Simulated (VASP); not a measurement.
Calculation: PBE GGA, VASP's PBE PAW potentials (set 64) (plane waves; VASP).

VASP ran on this input.

### POSCAR
```
SiC
1
    0.0000000000     2.2236000000     2.2236000000
    2.2236000000     0.0000000000     2.2236000000
    2.2236000000     2.2236000000     0.0000000000
Si C
1 1
Direct
  0.0000000000   0.0000000000   0.0000000000
  0.2500000000   0.2500000000   0.2500000000
```

**INCAR**
```
ALGO  =  Normal
EDIFF  =  1E-6
ENCUT  =  520
GGA  =  PE
ISIF  =  2
ISMEAR  =  0
LASPH  =  .TRUE.
LCHARG  =  .FALSE.
LREAL  =  .FALSE.
LWAVE  =  .FALSE.
NELM  =  100
PREC  =  Accurate
SIGMA  =  0.05
SYSTEM  =  SiC
```

**KPOINTS**
```
K-points
0
Gamma
1 1 1
```

POTCAR, in this order: Si C (PBE.64 set). Program: vasp_std.

The resulting files:

OUTCAR:
```
 ion  position               nearest neighbor table
   1  0.000  0.000  0.000-   2 1.93   2 1.93   2 1.93   2 1.93
   2  0.250  0.250  0.250-   1 1.93   1 1.93   1 1.93   1 1.93
  LATTYP: Found a face centered cubic cell.
 ALAT       =     4.4472000000
 Subroutine PRICEL returns:
 Original cell was already a primitive cell.
 Subroutine GETGRP returns: Found 24 space group operations
The static configuration has the point symmetry T_d .
The dynamic configuration has the point symmetry T_d .
 Subroutine INISYM returns: Found 24 space group operations
 Subroutine IBZKPT returns following result:
 Found      1 irreducible k-points:

 Following reciprocal coordinates:
            Coordinates               Weight
  0.000000  0.000000  0.000000      1.000000
   k-points           NKPTS =      1   k-points in BZ     NKDIM =      1   number of bands    NBANDS=      8
   number of dos      NEDOS =    301   number of ions     NIONS =      2
   total plane-waves  NPLWV =  13824
   dimension x,y,z NGX =    24 NGY =   24 NGZ =   24
   dimension x,y,z NGXF=    48 NGYF=   48 NGZF=   48
   ions per type =               1   1
   PREC   = accura    normal or accurate (medium, high low for compatibility)
   ISTART =      0    job   : 0-new  1-cont  2-samecut
   ICHARG =      2    charge: 1-file 2-atom 10-const
   ISPIN  =      1    spin polarized calculation?
   LNONCOLLINEAR =      F non collinear calculations
   LSORBIT =      F    spin-orbit coupling
   INIWAV =      1    electr: 0-lowe 1-rand  2-diag
   ENCUT  =  520.0 eV  38.22 Ry    6.18 a.u.   5.85  5.85  5.85*2*pi/ulx,y,z
   NELM   =    100;   NELMIN=  2; NELMDL= -5     # of ELM steps
   EDIFF  = 0.1E-05   stopping-criterion for ELM
   LREAL  =      F    real-space projection
   NLSPLINE    = F    spline interpolate recip. space projectors
   LMAXMIX     =    2 max onsite mixed and CHGCAR
   VOSKOWN=      0    Vosko Wilk Nusair interpolation
   EDIFFG = 0.1E-04   stopping-criterion for IOM
   NSW    =      0    number of steps for IOM
   NBLOCK =      1;   KBLOCK =      1    inner block; outer block
...
```

OSZICAR:
```
       N       E                     dE             d eps       ncg     rms          rms(c)
DAV:   1     0.378581970846E+02    0.37858E+02   -0.43684E+03    16   0.779E+02
DAV:   2    -0.348535191652E+01   -0.41344E+02   -0.41344E+02    32   0.138E+02
DAV:   3    -0.402518468416E+01   -0.53983E+00   -0.53983E+00    16   0.217E+01
DAV:   4    -0.402704173931E+01   -0.18571E-02   -0.18571E-02    24   0.146E+00
DAV:   5    -0.402704231845E+01   -0.57915E-06   -0.57915E-06    16   0.273E-02    0.146E+01
DAV:   6     0.272816158524E+01    0.67552E+01   -0.25314E+01    16   0.306E+01    0.580E+00
DAV:   7     0.293843651525E+01    0.21027E+00   -0.15439E+00    16   0.780E+00    0.311E+00
DAV:   8     0.288350332045E+01   -0.54933E-01   -0.18901E-01    16   0.369E+00    0.488E-01
DAV:   9     0.288245849559E+01   -0.10448E-02   -0.77894E-03    16   0.606E-01    0.419E-01
DAV:  10     0.288051465606E+01   -0.19438E-02   -0.53730E-03    16   0.541E-01    0.122E-01
DAV:  11     0.288064439756E+01    0.12974E-03   -0.94017E-04    16   0.179E-01    0.340E-02
DAV:  12     0.288063887548E+01   -0.55221E-05   -0.20309E-05    16   0.435E-02    0.109E-02
DAV:  13     0.288063976407E+01    0.88858E-06   -0.37285E-06    16   0.129E-02
   1 F= 0.28806398E+01 E0= 0.28806398E+01  d E =-.140271E-11
```

**OUTCAR**
```
------------------------ aborting loop because EDIFF is reached ----------------------------------------
  FORCE on cell =-STRESS in cart. coord.  units (eV):
  Direction    XX          YY          ZZ          XY          YZ          ZX
  --------------------------------------------------------------------------------------
  Total        3.9453354      3.9453354      3.9453354     -0.0000000      0.0000000     -0.0000000
  in kB      287.4713196    287.4713196    287.4713196     -0.0000000      0.0000000     -0.0000000
  external PRESSURE =     287.4713196 kB  Pullay stress =       0.0000000 kB
  volume of cell :       21.99
      direct lattice vectors                 reciprocal lattice vectors
     0.000000000  2.223600000  2.223600000    -0.224860586  0.224860586  0.224860586
     2.223600000  0.000000000  2.223600000     0.224860586 -0.224860586  0.224860586
     2.223600000  2.223600000  0.000000000     0.224860586  0.224860586 -0.224860586
  FREE ENERGIE OF THE ION-ELECTRON SYSTEM (eV)
  ---------------------------------------------------
  free  energy   TOTEN  =         2.8806397641 eV

  energy  without entropy=        2.8806397641  energy(sigma->0) =        2.88063976
```
(Selected blocks of OUTCAR.)

The compound is SiC in the zinc blende structure. The cell was not relaxed: it is stretched, with a lattice constant (4.447 Å) clearly above SiC's equilibrium value. The k-mesh is the Γ point alone (spacing up to 2.45 per Å, 2π included), far too coarse for a two-atom cell: the positive total energy and the large positive pressure are artefacts of it, not properties of SiC.
